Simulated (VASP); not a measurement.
OSZICAR of a VASP run on La (dhcp):

### OSZICAR
```
       N       E                     dE             d eps       ncg     rms          rms(c)
DAV:   1     0.576161320024E+03    0.57616E+03   -0.15142E+04  1264   0.238E+03
DAV:   2     0.129381348594E+03   -0.44678E+03   -0.44159E+03  1880   0.452E+02
DAV:   3     0.903807108177E+01   -0.12034E+03   -0.11941E+03  2292   0.278E+02
DAV:   4    -0.573955215273E+01   -0.14778E+02   -0.14564E+02  2312   0.101E+02
DAV:   5    -0.772826656718E+01   -0.19887E+01   -0.19375E+01  2448   0.330E+01    0.674E+00
DAV:   6    -0.818245440834E+01   -0.45419E+00   -0.24803E+00  2344   0.124E+01    0.388E+00
DAV:   7    -0.816554264926E+01    0.16912E-01   -0.62137E-01  2304   0.665E+00    0.348E-01
DAV:   8    -0.817088233945E+01   -0.53397E-02   -0.11250E-01  2376   0.280E+00    0.222E-01
DAV:   9    -0.817222816036E+01   -0.13458E-02   -0.16337E-02  2408   0.914E-01    0.146E-01
DAV:  10    -0.817302614337E+01   -0.79798E-03   -0.39640E-03  2208   0.508E-01    0.397E-02
DAV:  11    -0.817306815378E+01   -0.42010E-04   -0.83902E-04  2248   0.216E-01    0.218E-02
DAV:  12    -0.817310624433E+01   -0.38091E-04   -0.16204E-04  2248   0.931E-02    0.140E-02
DAV:  13    -0.817310927463E+01   -0.30303E-05   -0.77492E-05  2240   0.761E-02    0.987E-03
DAV:  14    -0.817310594898E+01    0.33257E-05   -0.12412E-05  1560   0.348E-02    0.954E-04
DAV:  15    -0.817310668976E+01   -0.74078E-06   -0.20310E-06  1296   0.197E-02
   1 F= -.81731067E+01 E0= -.81715754E+01  d E =-.817311E+01
       N       E                     dE             d eps       ncg     rms          rms(c)
DAV:   1    -0.382433862436E+02   -0.30070E+02   -0.48914E+02  1660   0.126E+02    0.461E+01
DAV:   2    -0.129868578990E+02    0.25257E+02   -0.10717E+03  1788   0.185E+02    0.209E+01
DAV:   3    -0.132946934636E+02   -0.30784E+00   -0.12880E+02  1926   0.778E+01    0.101E+01
DAV:   4    -0.117447312974E+02    0.15500E+01   -0.19340E+01  2262   0.319E+01    0.701E+00
DAV:   5    -0.104371159259E+02    0.13076E+01   -0.20972E+00  2254   0.863E+00    0.471E+00
DAV:   6    -0.862672608805E+01    0.18104E+01   -0.61643E+00  1782   0.194E+01    0.120E+00
DAV:   7    -0.882876048774E+01   -0.20203E+00   -0.13467E+00  2320   0.795E+00    0.234E+00
DAV:   8    -0.872617551629E+01    0.10258E+00   -0.22387E-01  2144   0.414E+00    0.158E+00
DAV:   9    -0.867845527516E+01    0.47720E-01   -0.62635E-01  1752   0.635E+00    0.214E-01
DAV:  10    -0.867506293237E+01    0.33923E-02   -0.45675E-02  2226   0.191E+00    0.212E-01
DAV:  11    -0.867314624450E+01    0.19167E-02   -0.21413E-02  1992   0.107E+00    0.106E-01
DAV:  12    -0.867327737747E+01   -0.13113E-03   -0.33917E-03  2144   0.535E-01    0.856E-02
DAV:  13    -0.867348126352E+01   -0.20389E-03   -0.43201E-03  2136   0.552E-01    0.797E-02
DAV:  14    -0.867311819397E+01    0.36307E-03   -0.13916E-03  2136   0.344E-01    0.152E-02
DAV:  15    -0.867312343975E+01   -0.52458E-05   -0.12617E-04  2392   0.945E-02    0.984E-03
DAV:  16    -0.867312295675E+01    0.48300E-06   -0.12621E-05  1800   0.293E-02    0.537E-03
DAV:  17    -0.867312070481E+01    0.22519E-05   -0.17385E-06  1224   0.169E-02    0.427E-03
DAV:  18    -0.867312042492E+01    0.27989E-06   -0.24178E-06  1320   0.187E-02
   2 F= -.86731204E+01 E0= -.86732790E+01  d E =-.500014E+00
       N       E                     dE             d eps       ncg     rms          rms(c)
DAV:   1    -0.868418415343E+01   -0.11063E-01   -0.33606E-01  1630   0.462E+00    0.504E-01
DAV:   2    -0.867561482477E+01    0.85693E-02   -0.37563E-02  2182   0.207E+00    0.227E-01
DAV:   3    -0.867361217711E+01    0.20026E-02   -0.16657E-02  1728   0.948E-01    0.629E-02
DAV:   4    -0.867351878711E+01    0.93390E-04   -0.18660E-03  2228   0.398E-01    0.219E-02
DAV:   5    -0.867351383564E+01    0.49515E-05   -0.12228E-04  2212   0.828E-02    0.117E-02
DAV:   6    -0.867351761694E+01   -0.37813E-05   -0.35341E-05  1896   0.530E-02    0.392E-03
DAV:   7    -0.867351871046E+01   -0.10935E-05   -0.17232E-06  1086   0.178E-02    0.240E-03
DAV:   8    -0.867351816144E+01    0.54901E-06   -0.11745E-06  1148   0.191E-02
   3 F= -.86735182E+01 E0= -.86736911E+01  d E =-.500411E+00
```

Task: Which electronic solver shows in the log?

Result: It is blocked Davidson (ALGO = Normal, or the opening steps of other solvers). The INCAR had ALGO = Normal.

Task: Can the final energy be trusted as converged?

Result: The run met its stopping criteria, but the energy should be taken from a fresh run in the final cell. It stopped with EDIFF = 1E-6, NELM = 100, NSW = 60 and EDIFFG = -0.02 after 3 ionic steps (vdW-DF2, plane waves, VASP's PBE PAW potentials (set 64)). Energy and stress use the plane-wave basis of the starting cell, and the volume grew from 136.2 to 163.9 Å³, so that basis no longer matches the stated cutoff.

The compound is La in the dhcp structure. This run relaxes it. Symmetry was kept, so distortions that lower it aren't found. The starting cell was far from relaxed for this functional, with a pressure of 6.4 GPa.
